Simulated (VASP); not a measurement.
Output of a VASP run:

File OUTCAR:
```
 ion  position               nearest neighbor table
   1  0.000  0.000  0.000-   3 1.96   6 1.96   5 1.99   4 1.99   4 1.99   5 1.99
   2  0.500  0.500  0.500-   4 1.96   5 1.96   3 1.99   6 1.99   3 1.99   6 1.99
   3  0.309  0.309  0.000-   1 1.96   2 1.99   2 1.99
   4  0.809  0.191  0.500-   2 1.96   1 1.99   1 1.99
   5  0.191  0.809  0.500-   2 1.96   1 1.99   1 1.99
   6  0.691  0.691  0.000-   1 1.96   2 1.99   2 1.99
  LATTYP: Found a simple tetragonal cell.
 ALAT       =     4.4861766340
 C/A-ratio  =     0.7049173078
 Subroutine PRICEL returns:
 Original cell was already a primitive cell.
 Subroutine GETGRP returns: Found 16 space group operations
The static configuration has the point symmetry D_2h.
 The point group associated with its full space group is D_4h.
The dynamic configuration has the point symmetry D_2h.
 Subroutine INISYM returns: Found 16 space group operations
 Subroutine IBZKPT returns following result:
 Found     50 irreducible k-points:

 Following reciprocal coordinates:
            Coordinates               Weight
  0.000000  0.000000  0.000000      1.000000
  0.166667  0.000000  0.000000      4.000000
  0.333333  0.000000  0.000000      4.000000
  0.500000  0.000000  0.000000      2.000000
  0.166667  0.166667  0.000000      4.000000
  0.333333  0.166667  0.000000      8.000000
  0.500000  0.166667  0.000000      4.000000
  0.333333  0.333333  0.000000      4.000000
  0.500000  0.333333  0.000000      4.000000
  0.500000  0.500000  0.000000      1.000000
  0.000000  0.000000  0.111111      2.000000
  0.166667  0.000000  0.111111      8.000000
  0.333333  0.000000  0.111111      8.000000
  0.500000  0.000000  0.111111      4.000000
  0.166667  0.166667  0.111111      8.000000
  0.333333  0.166667  0.111111     16.000000
  0.500000  0.166667  0.111111      8.000000
  0.333333  0.333333  0.111111      8.000000
  0.500000  0.333333  0.111111      8.000000
  0.500000  0.500000  0.111111      2.000000
  0.000000  0.000000  0.222222      2.000000
  0.166667  0.000000  0.222222      8.000000
  0.333333  0.000000  0.222222      8.000000
  0.500000  0.000000  0.222222      4.000000
  0.166667  0.166667  0.222222      8.000000
  0.333333  0.166667  0.222222     16.000000
  0.500000  0.166667  0.222222      8.000000
  0.333333  0.333333  0.222222      8.000000
  0.500000  0.333333  0.222222      8.000000
  0.500000  0.500000  0.222222      2.000000
  0.000000  0.000000  0.333333      2.000000
  0.166667  0.000000  0.333333      8.000000
  0.333333  0.000000  0.333333      8.000000
  0.500000  0.000000  0.333333      4.000000
  0.166667  0.166667  0.333333      8.000000
  0.333333  0.166667  0.333333     16.000000
  0.500000  0.166667  0.333333      8.000000
  0.333333  0.333333  0.333333      8.000000
  0.500000  0.333333  0.333333      8.000000
  0.500000  0.500000  0.333333      2.000000
   k-points           NKPTS =     50   k-points in BZ     NKDIM =     50   number of bands    NBANDS=     25
   number of dos      NEDOS =    301   number of ions     NIONS =      6
   total plane-waves  NPLWV =  31104
   dimension x,y,z NGX =    36 NGY =   36 NGZ =   24
   dimension x,y,z NGXF=    72 NGYF=   72 NGZF=   48
   ions per type =               2   4
   PREC   = accura    normal or accurate (medium, high low for compatibility)
   ISTART =      0    job   : 0-new  1-cont  2-samecut
   ICHARG =      2    charge: 1-file 2-atom 10-const
   ISPIN  =      1    spin polarized calculation?
   LNONCOLLINEAR =      F non collinear calculations
   LSORBIT =      F    spin-orbit coupling
   INIWAV =      1    electr: 0-lowe 1-rand  2-diag
   ENCUT  =  520.0 eV  38.22 Ry    6.18 a.u.   8.34  8.34  5.88*2*pi/ulx,y,z
   NELM   =    100;   NELMIN=  2; NELMDL= -5     # of ELM steps
   EDIFF  = 0.1E-05   stopping-criterion for ELM
   LREAL  =      F    real-space projection
   NLSPLINE    = F    spline interpolate recip. space projectors
...
```

**OSZICAR**
```
...
DAV:   3    -0.286540098308E+02    0.82279E-04   -0.36938E-04  3424   0.189E-01    0.620E-02
DAV:   4    -0.286540098504E+02   -0.19606E-07   -0.83461E-06  3250   0.276E-02
   5 F= -.28654010E+02 E0= -.28654521E+02  d E =-.494840E+00
       N       E                     dE             d eps       ncg     rms          rms(c)
DAV:   1    -0.286729393561E+02   -0.18930E-01   -0.24348E+00  2500   0.123E+01    0.110E+00
DAV:   2    -0.286640068619E+02    0.89325E-02   -0.79134E-02  3308   0.241E+00    0.631E-01
DAV:   3    -0.286587575282E+02    0.52493E-02   -0.13693E-02  3244   0.899E-01    0.247E-01
DAV:   4    -0.286585860025E+02    0.17153E-03   -0.13120E-03  3309   0.308E-01    0.112E-01
DAV:   5    -0.286585451926E+02    0.40810E-04   -0.14870E-04  3739   0.147E-01    0.217E-02
DAV:   6    -0.286585417735E+02    0.34191E-05   -0.15389E-05  3842   0.459E-02    0.904E-03
DAV:   7    -0.286585417791E+02   -0.55843E-08   -0.16209E-06  1655   0.134E-02
   6 F= -.28658542E+02 E0= -.28659015E+02  d E =-.453193E-02
       N       E                     dE             d eps       ncg     rms          rms(c)
DAV:   1    -0.286610604370E+02   -0.25187E-02   -0.23244E-01  2500   0.381E+00    0.339E-01
DAV:   2    -0.286601847326E+02    0.87570E-03   -0.76129E-03  3292   0.744E-01    0.194E-01
DAV:   3    -0.286596846155E+02    0.50012E-03   -0.12723E-03  3238   0.282E-01    0.755E-02
DAV:   4    -0.286596694728E+02    0.15143E-04   -0.12658E-04  3042   0.881E-02    0.317E-02
DAV:   5    -0.286596666377E+02    0.28351E-05   -0.12287E-05  3622   0.365E-02    0.529E-03
DAV:   6    -0.286596665213E+02    0.11643E-06   -0.73585E-07  1541   0.107E-02
   7 F= -.28659667E+02 E0= -.28660157E+02  d E =-.565667E-02
       N       E                     dE             d eps       ncg     rms          rms(c)
DAV:   1    -0.286611871731E+02   -0.15205E-02   -0.12968E-01  2508   0.306E+00    0.278E-01
DAV:   2    -0.286602174129E+02    0.96976E-03   -0.43193E-03  2752   0.493E-01    0.152E-01
DAV:   3    -0.286600222323E+02    0.19518E-03   -0.77217E-04  3275   0.281E-01    0.899E-02
DAV:   4    -0.286600170749E+02    0.51573E-05   -0.30664E-05  3872   0.522E-02    0.467E-02
DAV:   5    -0.286600137959E+02    0.32790E-05   -0.69106E-06  3399   0.333E-02    0.579E-03
DAV:   6    -0.286600131941E+02    0.60178E-06   -0.13665E-06  1312   0.119E-02
   8 F= -.28660013E+02 E0= -.28660532E+02  d E =-.346673E-03
       N       E                     dE             d eps       ncg     rms          rms(c)
DAV:   1    -0.286600173150E+02   -0.35191E-05   -0.27472E-04  2502   0.141E-01    0.139E-02
DAV:   2    -0.286600151608E+02    0.21542E-05   -0.96548E-06  2593   0.229E-02    0.787E-03
DAV:   3    -0.286600147977E+02    0.36315E-06   -0.15211E-06  1277   0.144E-02
   9 F= -.28660015E+02 E0= -.28660532E+02  d E =-.348276E-03
       N       E                     dE             d eps       ncg     rms          rms(c)
DAV:   1    -0.286603381661E+02   -0.32301E-03   -0.71424E-02  2500   0.218E+00    0.167E-01
DAV:   2    -0.286601915855E+02    0.14658E-03   -0.15805E-03  2969   0.325E-01    0.112E-01
DAV:   3    -0.286601322989E+02    0.59287E-04   -0.17033E-04  3525   0.144E-01    0.495E-02
DAV:   4    -0.286601293270E+02    0.29719E-05   -0.17211E-05  3894   0.378E-02    0.241E-02
DAV:   5    -0.286601289137E+02    0.41330E-06   -0.39893E-06  2251   0.165E-02
  10 F= -.28660129E+02 E0= -.28660665E+02  d E =-.114116E-03
```

### OUTCAR
```
------------------------ aborting loop because EDIFF is reached ----------------------------------------
  FORCE on cell =-STRESS in cart. coord.  units (eV):
  Direction    XX          YY          ZZ          XY          YZ          ZX
  --------------------------------------------------------------------------------------
  Total        0.0184257      0.0184257      0.0363190      0.0000000      0.0000000      0.0000000
  in kB        0.4222376      0.4222376      0.8322733      0.0000000      0.0000000      0.0000000
  external PRESSURE =       0.5589162 kB  Pullay stress =       0.0000000 kB
  volume of cell :       69.92
      direct lattice vectors                 reciprocal lattice vectors
     4.630039992  0.000000000  0.000000000     0.215980856  0.000000000  0.000000000
     0.000000000  4.630039992  0.000000000    -0.000000000  0.215980856  0.000000000
     0.000000000  0.000000000  3.261436063     0.000000000  0.000000000  0.306613400
  FREE ENERGIE OF THE ION-ELECTRON SYSTEM (eV)
  ---------------------------------------------------
  free  energy   TOTEN  =       -28.6601289137 eV

  energy  without entropy=      -28.6617382967  energy(sigma->0) =      -28.66066537

 reached required accuracy - stopping structural energy minimisation
```
(Selected blocks of OUTCAR.)

### POSCAR
```
IrO2
1
    4.4861766340     0.0000000000     0.0000000000
   -0.0000000000     4.4861766340     0.0000000000
    0.0000000000     0.0000000000     3.1623835552
Ir O
2 4
Direct
  0.0000000000   0.0000000000   0.0000000000
  0.5000000000   0.5000000000   0.5000000000
  0.3086788686   0.3086788686   0.0000000000
  0.8086788686   0.1913211314   0.5000000000
  0.1913211314   0.8086788686   0.5000000000
  0.6913211314   0.6913211314   0.0000000000
```

Question: Reconstruct the remaining input files.

Answer: Several could match; the one computed here: the input of the run itself, vdW-DF2, plane waves, VASP's PBE PAW potentials (set 64).

File KPOINTS:
```
Automatic mesh
0
Gamma
6 6 9
0 0 0
```

### INCAR
```
ISIF = 3   # ions, shape and volume
EDIFF = 1E-6
PREC = Accurate
ZAB_VDW = -1.8867
ISMEAR = 1
AGGAC = 0.0
LWAVE = .FALSE.
EDIFFG = -0.02   # ionic stop
LUSE_VDW = .TRUE.
LREAL = .FALSE.   # projection in real space or not
ENCUT = 520   # plane-wave cut-off (eV)
ALGO = Normal
IBRION = 2
LCHARG = .FALSE.
NSW = 60
SIGMA = 0.1
GGA = ML
LMAXMIX = 6
LASPH = .TRUE.   # aspherical one-centre terms
SYSTEM = IrO2
NELM = 100   # most electronic steps
```

POTCAR, in this order: Ir O (PBE.64 set). Program: vasp_std.

Energy and stress use the plane-wave basis of the starting cell.

The compound is IrO2 in the rutile structure. This run relaxes it. Symmetry was kept, so distortions that lower it aren't found. The start is the result of an earlier pass.
